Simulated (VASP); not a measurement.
Calculation: r2SCAN meta-GGA, VASP's PBE PAW potentials (set 64) (plane waves; VASP). Each cell was relaxed at this level, without spin-orbit coupling.

**Question.** Which of these comes out without a gap?
A. Te, P3_121 (152)
B. C, Fd-3m (227)
C. CaCl2, Pnnm (58)
D. TiAl, P4/mmm (123)

**Answer.** D, TiAl, P4/mmm (123). The others have gaps of 0.49 eV (Te, P3_121 (152)), 4.33 eV (C, Fd-3m (227)), 6.02 eV (CaCl2, Pnnm (58)).
